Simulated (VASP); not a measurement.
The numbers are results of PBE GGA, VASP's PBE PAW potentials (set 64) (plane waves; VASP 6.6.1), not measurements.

A VASP calculation is set up with these files.

File POSCAR:
```
CsBr(110) slab
61.7383770
  0.0711031491   0.0000000000   0.0000000000
  0.0000000000   0.1005550347   0.0000000000
  0.0000000000   0.0000000000   0.4999999963
Cs Br
5 5
Direct
  1.0000000000   0.5000000000   0.2998320169
  1.0000000000   1.0000000000   0.3989319411
  1.0000000000   0.5000000000   0.5000000000
  0.0000000000   1.0000000000   0.6010680589
  0.0000000000   0.5000000000   0.7001679831
  0.5000000000   0.0000000000   0.2989790196
  0.5000000000   0.5000000000   0.3986907221
  0.5000000000   1.0000000000   0.5000000000
  0.5000000000   0.5000000000   0.6013092779
  0.5000000000   1.0000000000   0.7010209804
```

### KPOINTS
```
kpoints
0
G
5 4 1
0 0 0
```

**INCAR**
```
! general
SYSTEM   =  CsBr(110) slab
PREC     =  Normal
ENCUT    =  400
LREAL    =  .False.
LASPH    =  .True.

! electronic loop
EDIFF    =  1E-6
NELM     =  100
NELMIN   =  4
ALGO     =  Normal
LMAXMIX  =  4

! smearing
ISMEAR   =  0
SIGMA    =  0.05

! functional
GGA      =  PE

! output
LWAVE    =  .False.
LCHARG   =  .False.
LORBIT   =  11
LVHAR    =  .True.

! other
LDIPOL   =  .True.
IDIPOL   =  3
DIPOL    =  0.5 0.5 0.5
```

POTCAR, in this order: Cs_sv Br (PBE.64 set). Program: vasp_std. Read from the step before: WAVECAR.

What VASP printed:

OUTCAR:
```
 ion  position               nearest neighbor table
   1  0.000  0.500  0.300-
   2  0.000  0.000  0.399-
   3  0.000  0.500  0.500-
   4  0.000  0.000  0.601-
   5  0.000  0.500  0.700-
   6  0.500  0.000  0.299-
   7  0.500  0.500  0.399-
   8  0.500  0.000  0.500-
   9  0.500  0.500  0.601-
  10  0.500  0.000  0.701-
  LATTYP: Found a simple orthorhombic cell.
 ALAT       =     4.3897930245
 B/A-ratio  =     1.4142135198
 C/A-ratio  =     7.0320372960
 Subroutine PRICEL returns:
 Original cell was already a primitive cell.
 Subroutine GETGRP returns: Found  8 space group operations
The static configuration has the point symmetry D_2h.
The dynamic configuration has the point symmetry D_2h.
 Subroutine INISYM returns: Found  8 space group operations
 Subroutine IBZKPT returns following result:
 Found      9 irreducible k-points:

 Following reciprocal coordinates:
            Coordinates               Weight
  0.000000  0.000000  0.000000      1.000000
  0.200000  0.000000  0.000000      2.000000
  0.400000  0.000000  0.000000      2.000000
  0.000000  0.250000  0.000000      2.000000
  0.200000  0.250000  0.000000      4.000000
  0.400000  0.250000  0.000000      4.000000
  0.000000  0.500000  0.000000      1.000000
  0.200000  0.500000  0.000000      2.000000
  0.400000  0.500000  0.000000      2.000000
   k-points           NKPTS =      9   k-points in BZ     NKDIM =      9   number of bands    NBANDS=     48
   number of dos      NEDOS =    301   number of ions     NIONS =     10
   total plane-waves  NPLWV = 115200
   dimension x,y,z NGX =    24 NGY =   30 NGZ =  160
   dimension x,y,z NGXF=    48 NGYF=   60 NGZF=  320
   ions per type =               5   5
   PREC   = normal    normal or accurate (medium, high low for compatibility)
   ISTART =      1    job   : 0-new  1-cont  2-samecut
   ICHARG =      0    charge: 1-file 2-atom 10-const
   ISPIN  =      1    spin polarized calculation?
   LNONCOLLINEAR =      F non collinear calculations
   LSORBIT =      F    spin-orbit coupling
   INIWAV =      1    electr: 0-lowe 1-rand  2-diag
   ENCUT  =  400.0 eV  29.40 Ry    5.42 a.u.   7.16 10.12 50.34*2*pi/ulx,y,z
   NELM   =    100;   NELMIN=  4; NELMDL=  0     # of ELM steps
   EDIFF  = 0.1E-05   stopping-criterion for ELM
   LREAL  =      F    real-space projection
   NLSPLINE    = F    spline interpolate recip. space projectors
   LMAXMIX     =    4 max onsite mixed and CHGCAR
   VOSKOWN=      0    Vosko Wilk Nusair interpolation
   EDIFFG = 0.1E-04   stopping-criterion for IOM
   NSW    =      0    number of steps for IOM
   NBLOCK =      1;   KBLOCK =      1    inner block; outer block
   IBRION =     -1    ionic relax: 0-MD 1-quasi-New 2-CG
   NFREE  =      0    steps in history (QN), initial steepest desc. (CG)
   ISIF   =      2    stress and relaxation
   ISYM   =      2    0-nonsym 1-usesym 2-fastsym
   TEIN   =    0.0    initial temperature
   TEBEG  =    0.0;   TEEND  =   0.0 temperature during run
   SMASS  =  -3.00    Nose mass-parameter (am)
   PSTRESS=    0.0 pullay stress
   NELECT =      80.0000    total number of electrons
   EFERMI =   0.00;   METHOD = LEGACY
   ISMEAR =     0;   SIGMA  =   0.05  broadening in eV -4-tet -1-fermi 0-gaus
   IALGO  =     38    algorithm
   LDIAG  =      T    sub-space diagonalisation (order eigenvalues)
   IMIX   =      4    mixing-type and parameters
     AMIX     =   0.40;   BMIX     =  1.00
     AMIX_MAG =   1.60;   BMIX_MAG =  1.00
     AMIN     =   0.10
...
```

### OSZICAR
```
       N       E                     dE             d eps       ncg     rms          rms(c)
DAV:   1    -0.296915085715E+02   -0.29692E+02   -0.19616E-05   928   0.192E-02    0.329E-03
DAV:   2    -0.296915085926E+02   -0.21042E-07   -0.58363E-06   912   0.797E-03    0.199E-03
DAV:   3    -0.296915083204E+02    0.27213E-06   -0.31607E-07   632   0.291E-03    0.132E-03
DAV:   4    -0.296915079775E+02    0.34293E-06   -0.75729E-07   648   0.541E-03
   1 F= -.29691508E+02 E0= -.29691508E+02  d E =-.321817E-18
```

OUTCAR:
```
------------------------ aborting loop because EDIFF is reached ----------------------------------------
  FORCE on cell =-STRESS in cart. coord.  units (eV):
  Direction    XX          YY          ZZ          XY          YZ          ZX
  --------------------------------------------------------------------------------------
  Total        0.4147306     -2.3412154     -0.3030982      0.0000000      0.0000000      0.0000000
  in kB        0.7898569     -4.4588583     -0.5772523      0.0000000      0.0000000      0.0000000
  external PRESSURE =      -1.4154179 kB  Pullay stress =       0.0000000 kB
  volume of cell :      841.26
      direct lattice vectors                 reciprocal lattice vectors
     4.389793025  0.000000000  0.000000000     0.227801173  0.000000000  0.000000000
     0.000000000  6.208104644  0.000000000     0.000000000  0.161079759  0.000000000
     0.000000000  0.000000000 30.869188270     0.000000000  0.000000000  0.032394762
 POSITION                                       TOTAL-FORCE (eV/Angst)
 -----------------------------------------------------------------------------------
      0.00000      3.10405      9.25557        -0.000000      0.000000      0.016180
      0.00000      0.00000     12.31471         0.000000      0.000000     -0.023725
      0.00000      3.10405     15.43459         0.000000      0.000000     -0.000000
      0.00000      0.00000     18.55448         0.000000      0.000000      0.023725
      0.00000      3.10405     21.61362         0.000000      0.000000     -0.016180
      2.19490      0.00000      9.22924         0.000000      0.000000      0.015714
      2.19490      3.10405     12.30726         0.000000     -0.000000     -0.003642
      2.19490      0.00000     15.43459         0.000000      0.000000     -0.000000
      2.19490      3.10405     18.56193        -0.000000     -0.000000      0.003642
      2.19490      0.00000     21.63995         0.000000      0.000000     -0.015714
 -----------------------------------------------------------------------------------
    total drift:                                0.000000      0.000000     -0.000000
  FREE ENERGIE OF THE ION-ELECTRON SYSTEM (eV)
  ---------------------------------------------------
  free  energy   TOTEN  =       -29.6915079775 eV

  energy  without entropy=      -29.6915079775  energy(sigma->0) =      -29.69150798

 total charge

# of ion       s       p       d       tot
------------------------------------------
    1        1.841   4.706   0.023   6.570
    2        1.842   4.707   0.026   6.576
    3        1.842   4.708   0.025   6.575
    4        1.842   4.707   0.026   6.576
    5        1.841   4.706   0.023   6.570
    6        1.601   3.267   0.001   4.868
    7        1.601   3.276   0.001   4.879
    8        1.601   3.275   0.001   4.878
    9        1.601   3.276   0.001   4.879
   10        1.601   3.267   0.001   4.868
--------------------------------------------------
tot         17.215  39.895   0.128  57.238
```
(Selected blocks of OUTCAR.)

The cell is a thin slab with vacuum, built from CsBr (CsCl type): (110) face.
